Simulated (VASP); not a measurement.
# RbGdSe2 (R-3m) in VASP: further runs

The runs below take RbGdSe2 through single point, with PBEsol+U.

Everything below comes from runs of VASP 6.6.1. Logs are shortened: lines on timing, memory, paths and dates and some standing lists are left out, and cuts for length are marked.

### 1 The cell of the first run

Symmetry: R-3m, No. 166, trigonal system. The conventional cell has a = 4.281 Å, b = 4.281 Å, c = 23.314 Å, α = 90.00°, β = 90.00°, γ = 120.00°. Within 4.7 Å of Rb (site symmetry -3m) lie 6 Se at 3.40 Å and 6 Rb at 4.28 Å and 6 Gd at 4.61 Å. Within 3.8 Å of Gd (site symmetry -3m) lie 6 Se at 2.92 Å. Within 3.8 Å of Se (site symmetry 3m) lie 3 Gd at 2.92 Å and 3 Rb at 3.40 Å.

### 2 Single point, PBEsol+U, collinear spin, ferromagnetic start

Contents of INCAR:

```
ALGO = Normal
EDIFF = 1E-6
ENCUT = 520
GGA = PS
ISIF = 2
ISMEAR = 0
ISPIN = 2
LASPH = True
LCHARG = False
LDAU = True
LDAUJ = 0 0 0
LDAUL = -1 3 -1
LDAUPRINT = 1
LDAUTYPE = 2
LDAUU = 0 8 0
LMAXMIX = 6
LORBIT = 11
LREAL = False
LWAVE = False
MAGMOM = -0.01 5.59 -0.06 -0.06
NBANDS = 32
NELM = 150
PREC = Accurate
SIGMA = 0.05
```

Contents of KPOINTS:

```
k-points
0
Gamma
  5 5 5
```

Contents of POSCAR:

```
RbGdSe2
1.0
    2.1406524700      1.2359062800      7.7713853500
   -2.1406524700      1.2359062800      7.7713853500
    0.0000000000     -2.4718125600      7.7713853500
Rb Gd Se
1 1 2
Direct
    0.5000000000      0.5000000000      0.5000000000
    0.0000000000      0.0000000000      0.0000000000
    0.2667000000      0.2667000000      0.2667000000
    0.7333000000      0.7333000000      0.7333000000
```

Potentials or basis: VASP PAW PBE potentials, release 64 (Rb_sv, Gd, Se).

Run with:

```
cat potpaw_PBE.64/Rb_sv/POTCAR potpaw_PBE.64/Gd/POTCAR potpaw_PBE.64/Se/POTCAR > POTCAR
mpirun -np 1 vasp_std > vasp.out
```

OUTCAR:

```text
EDIFF = 1E-6
   ENCUT = 520
   GGA = PS
   ISIF = 2
   ISMEAR = 0
   ISPIN = 2
   LASPH = True
   LORBIT = 11
   LREAL = False
   NELM = 150
   PREC = Accurate

 ion  position               nearest neighbor table
   1  0.500  0.500  0.500-   3 3.40   3 3.40   4 3.40   4 3.40   3 3.40   4 3.40   2 4.61   2 4.61
                             2 4.61   2 4.61   2 4.61   2 4.61
   2  0.000  0.000  0.000-   4 2.92   4 2.92   3 2.92   3 2.92   4 2.92   3 2.92   1 4.61   1 4.61
                             1 4.61   1 4.61   1 4.61   1 4.61
   3  0.267  0.267  0.267-   2 2.92   2 2.92   2 2.92   1 3.40   1 3.40   1 3.40
   4  0.733  0.733  0.733-   2 2.92   2 2.92   2 2.92   1 3.40   1 3.40   1 3.40

  LATTYP: Found a trigonal (rhomboedric) cell.
 ALAT       =     8.1550160998
 COS(alpha) =     0.8621925544

  Lattice vectors:

 A1 = (   2.1406524700,   1.2359062800,   7.7713853500)
 A2 = (  -2.1406524700,   1.2359062800,   7.7713853500)
 A3 = (   0.0000000000,  -2.4718125600,   7.7713853500)

Analysis of symmetry for initial positions (statically):
=====================================================================
 Subroutine PRICEL returns:
 Original cell was already a primitive cell.

 Routine SETGRP: Setting up the symmetry group for a
 trigonal (rhombohedral) supercell.

 Subroutine GETGRP returns: Found 12 space group operations
 (whereof 12 operations were pure point group operations)
 out of a pool of 12 trial point group operations.

The static configuration has the point symmetry D_3d.

Analysis of symmetry for dynamics (positions and initial velocities):
=====================================================================
 Subroutine PRICEL returns:
 Original cell was already a primitive cell.

 Routine SETGRP: Setting up the symmetry group for a
 trigonal (rhombohedral) supercell.

 Subroutine GETGRP returns: Found 12 space group operations
 (whereof 12 operations were pure point group operations)
 out of a pool of 12 trial point group operations.

The dynamic configuration has the point symmetry D_3d.

Analysis of structural, dynamic, and magnetic symmetry:
=====================================================================
 Subroutine PRICEL returns:
 Original cell was already a primitive cell.

 Routine SETGRP: Setting up the symmetry group for a
 trigonal (rhombohedral) supercell.

 Subroutine GETGRP returns: Found 12 space group operations
 (whereof 12 operations were pure point group operations)
 out of a pool of 12 trial point group operations.

The overall configuration has the point symmetry D_3d.

 Subroutine INISYM returns: Found 12 space group operations
 (whereof 12 operations are pure point group operations),
 and found     1 'primitive' translations

----------------------------------------------------------------------------------------

                                     Primitive cell

  volume of cell :     123.3620

  direct lattice vectors                    reciprocal lattice vectors
[... 140 lines left out ...]
  0.0000  0.0000  0.0000  0.0000  0.0000 -0.0000  0.9916

spin component  2

  0.0047 -0.0000  0.0000 -0.0038  0.0000 -0.0000  0.0000
 -0.0000  0.0052  0.0000  0.0000  0.0013  0.0000  0.0000
  0.0000  0.0000  0.0022 -0.0000  0.0000  0.0013 -0.0000
 -0.0038  0.0000 -0.0000  0.0032  0.0000  0.0000 -0.0000
  0.0000  0.0013  0.0000  0.0000  0.0022  0.0000  0.0000
 -0.0000  0.0000  0.0013  0.0000  0.0000  0.0052  0.0000
  0.0000  0.0000 -0.0000 -0.0000  0.0000  0.0000  0.0022

 occupancies and eigenvectors

  o =  0.0001  v =  0.0000  0.0000  0.0000  0.0000  0.0000  0.0000  0.0000  0.6367  0.0000 -0.0000  0.7711 -0.0000 -0.0000 -0.0000      0.0000  0.0000  0.0000  0.0000  0.0000  0.0000  0.0000  0.0000  0.0000  0.0000  0.0000  0.0000  0.0000  0.0000
  o =  0.0017  v =  0.0000  0.0000  0.0000  0.0000  0.0000  0.0000  0.0000  0.0000 -0.3488  0.0000  0.0000  0.9372 -0.0000 -0.0000      0.0000  0.0000  0.0000  0.0000  0.0000  0.0000  0.0000  0.0000  0.0000  0.0000  0.0000  0.0000  0.0000  0.0000
  o =  0.0017  v =  0.0000  0.0000  0.0000  0.0000  0.0000  0.0000  0.0000 -0.0000  0.0000  0.9372  0.0000 -0.0000 -0.3488  0.0000      0.0000  0.0000  0.0000  0.0000  0.0000  0.0000  0.0000  0.0000  0.0000  0.0000  0.0000  0.0000  0.0000  0.0000
  o =  0.0022  v =  0.0000  0.0000  0.0000  0.0000  0.0000  0.0000  0.0000  0.0000 -0.0000 -0.0000  0.0000  0.0000  0.0000  1.0000      0.0000  0.0000  0.0000  0.0000  0.0000  0.0000  0.0000  0.0000  0.0000  0.0000  0.0000  0.0000  0.0000  0.0000
  o =  0.0057  v =  0.0000  0.0000  0.0000  0.0000  0.0000  0.0000  0.0000 -0.0000  0.9372  0.0000 -0.0000  0.3488  0.0000  0.0000      0.0000  0.0000  0.0000  0.0000  0.0000  0.0000  0.0000  0.0000  0.0000  0.0000  0.0000  0.0000  0.0000  0.0000
  o =  0.0057  v =  0.0000  0.0000  0.0000  0.0000  0.0000  0.0000  0.0000 -0.0000  0.0000 -0.3488  0.0000  0.0000 -0.9372  0.0000      0.0000  0.0000  0.0000  0.0000  0.0000  0.0000  0.0000  0.0000  0.0000  0.0000  0.0000  0.0000  0.0000  0.0000
  o =  0.0079  v =  0.0000  0.0000  0.0000  0.0000  0.0000  0.0000  0.0000 -0.7711 -0.0000  0.0000  0.6367 -0.0000  0.0000  0.0000      0.0000  0.0000  0.0000  0.0000  0.0000  0.0000  0.0000  0.0000  0.0000  0.0000  0.0000  0.0000  0.0000  0.0000
  o =  0.9911  v = -0.6301  0.0000  0.0000 -0.7765 -0.0000  0.0000  0.0000  0.0000  0.0000  0.0000  0.0000  0.0000  0.0000  0.0000      0.0000  0.0000  0.0000  0.0000  0.0000  0.0000  0.0000  0.0000  0.0000  0.0000  0.0000  0.0000  0.0000  0.0000
  o =  0.9915  v = -0.0000 -0.3417 -0.0000 -0.0000  0.9398  0.0000 -0.0000  0.0000  0.0000  0.0000  0.0000  0.0000  0.0000  0.0000      0.0000  0.0000  0.0000  0.0000  0.0000  0.0000  0.0000  0.0000  0.0000  0.0000  0.0000  0.0000  0.0000  0.0000
  o =  0.9915  v =  0.0000  0.0000 -0.9398 -0.0000 -0.0000  0.3417  0.0000  0.0000  0.0000  0.0000  0.0000  0.0000  0.0000  0.0000      0.0000  0.0000  0.0000  0.0000  0.0000  0.0000  0.0000  0.0000  0.0000  0.0000  0.0000  0.0000  0.0000  0.0000
  o =  0.9916  v = -0.0000 -0.0000  0.0000  0.0000  0.0000 -0.0000  1.0000  0.0000  0.0000  0.0000  0.0000  0.0000  0.0000  0.0000      0.0000  0.0000  0.0000  0.0000  0.0000  0.0000  0.0000  0.0000  0.0000  0.0000  0.0000  0.0000  0.0000  0.0000
  o =  0.9927  v =  0.0000  0.9398  0.0000 -0.0000  0.3417  0.0000  0.0000  0.0000  0.0000  0.0000  0.0000  0.0000  0.0000  0.0000      0.0000  0.0000  0.0000  0.0000  0.0000  0.0000  0.0000  0.0000  0.0000  0.0000  0.0000  0.0000  0.0000  0.0000
  o =  0.9927  v =  0.0000 -0.0000  0.3417  0.0000 -0.0000  0.9398 -0.0000  0.0000  0.0000  0.0000  0.0000  0.0000  0.0000  0.0000      0.0000  0.0000  0.0000  0.0000  0.0000  0.0000  0.0000  0.0000  0.0000  0.0000  0.0000  0.0000  0.0000  0.0000
  o =  0.9935  v = -0.7765  0.0000 -0.0000  0.6301  0.0000  0.0000  0.0000  0.0000  0.0000  0.0000  0.0000  0.0000  0.0000  0.0000      0.0000  0.0000  0.0000  0.0000  0.0000  0.0000  0.0000  0.0000  0.0000  0.0000  0.0000  0.0000  0.0000  0.0000

 number of electron      39.0000002 magnetization       6.9999146

 Free energy of the ion-electron system (eV)
  ---------------------------------------------------
  ext. energy  EPLUGINS =         0.00000000
  ---------------------------------------------------
  free energy    TOTEN  =       -27.24151869 eV

  energy without entropy =      -27.24151869  energy(sigma->0) =      -27.24151869

 E-fermi :   1.5981     XC(G=0):  -8.9786

 val. band max:        1.3598438442   @ k =   0.0000   0.0000   0.0000
 cond. band min:       3.0934500490   @ k =  -0.4000  -0.4000   0.2000
 fundamental gap:      1.7336062048
 Fermi energy:         1.5980539232

 spin component 1

 k-point     1 :       0.0000    0.0000    0.0000
  band No.  band energies     occupation
      1     -43.2722      1.00000
      2     -24.5743      1.00000
      3     -20.6567      1.00000
      4     -20.5370      1.00000
      5     -20.5370      1.00000
      6     -10.3491      1.00000
[... 635 lines left out ...]
     30       6.8151      0.00000
     31       7.6278      0.00000
 Fermi energy:         1.5980539232

 spin component 2

 k-point     1 :       0.0000    0.0000    0.0000
  band No.  band energies     occupation
      1     -40.1203      1.00000
      2     -24.5764      1.00000
      3     -18.4750      1.00000
      4     -18.3084      1.00000
      5     -18.3084      1.00000
      6     -10.3528      1.00000
[... 635 lines left out ...]
     30       7.1843      0.00000
     31       7.9162      0.00000
 [bands above 31 left out]

------------------------ aborting loop because EDIFF is reached ----------------------------------------

  FORCE on cell =-STRESS in cart. coord.  units (eV):
  Direction    XX          YY          ZZ          XY          YZ          ZX
  --------------------------------------------------------------------------------------
  -------------------------------------------------------------------------------------
  Total       -0.8016762     -0.8016762      0.0157644      0.0000000     -0.0000000      0.0000000
  in kB      -10.4118567    -10.4118567      0.2047425      0.0000000     -0.0000000      0.0000000
  external PRESSURE =      -6.8729903 kB  Pullay stress =       0.0000000 kB

 VOLUME and BASIS-vectors are now :
 -----------------------------------------------------------------------------
  energy-cutoff  :      520.00
  volume of cell :      123.36
      direct lattice vectors                 reciprocal lattice vectors
     2.140652470  1.235906280  7.771385350     0.233573645  0.134853807  0.042892395
    -2.140652470  1.235906280  7.771385350    -0.233573645  0.134853807  0.042892395
     0.000000000 -2.471812560  7.771385350     0.000000000 -0.269707614  0.042892395

 POSITION                                       TOTAL-FORCE (eV/Angst)
 -----------------------------------------------------------------------------------
      0.00000      0.00000     11.65708         0.000000      0.000000      0.000000
      0.00000      0.00000      0.00000        -0.000000      0.000000      0.000000
      0.00000      0.00000      6.21789        -0.000000     -0.000000      0.087159
      0.00000      0.00000     17.09627        -0.000000      0.000000     -0.087159
 -----------------------------------------------------------------------------------
    total drift:                               -0.000000     -0.000000      0.000000

  FREE ENERGIE OF THE ION-ELECTRON SYSTEM (eV)
  ---------------------------------------------------
  free  energy   TOTEN  =       -27.2415186884 eV

  energy  without entropy=      -27.2415186884  energy(sigma->0) =      -27.24151869

 total charge

# of ion       s       p       d       f       tot
--------------------------------------------------
    1        1.942   5.345   0.035   0.000   7.323
    2        2.028   5.614   0.468   6.963  15.074
    3        1.439   2.452   0.009   0.000   3.899
    4        1.439   2.452   0.009   0.000   3.899
--------------------------------------------------
tot          6.848  15.863   0.521   6.963  30.195

 magnetization (x)

# of ion       s       p       d       f       tot
--------------------------------------------------
    1       -0.000  -0.001  -0.001   0.000  -0.002
    2       -0.003  -0.077   0.054   6.915   6.888
    3       -0.002  -0.035   0.001   0.000  -0.036
    4       -0.002  -0.035   0.001   0.000  -0.036
--------------------------------------------------
tot         -0.008  -0.148   0.055   6.915   6.813
```

Run time: 9.9 min. Hardware: 1 thread of Intel Xeon Platinum 8488C (Sapphire Rapids), shared host; peak memory 0.81 GiB.

What came out:

```yaml
Free_energy: -27.2415 eV
Pressure: -0.7 GPa
Largest_force: 0.087 eV/Å
Band_gap_on_the_k_mesh: 1.73 eV (least direct gap 2.34 eV)
Net_moment: 7.00 μB per cell
Site_moments: Rb -0.00; Gd +6.89; Se -0.04 μB
Valence_electrons_inside_the_program's_atomic_spheres: Rb 7.32; Gd 15.07; Se 3.90
```

Forces on the atoms (eV/Å):
```
Rb   0.000  0.000  0.000
Gd   0.000  0.000  0.000
Se   0.000  0.000  0.087
Se   0.000  0.000 -0.087
```

Eigenvalues of the final occupation matrices:
| site | spin | trace | eigenvalues |
| --- | --- | --- | --- |
| site 2 f | 1 | 6.94 | 0.99 0.99 0.99 0.99 0.99 0.99 0.99 |
| site 2 f | 2 | 0.02 | 0.00 0.00 0.00 0.00 0.01 0.01 0.01 |

Caveat: the PAW data sets were made with another functional, which shifts forces and pressure a little; spin-orbit coupling is left out, which moves the levels of the heavy elements; an odd mesh through Γ misses points on the zone boundary, where band edges can lie; a cell with one magnetic atom can't hold antiferromagnetic order, which such compounds often take.

(Continued in part 2 of 2.)
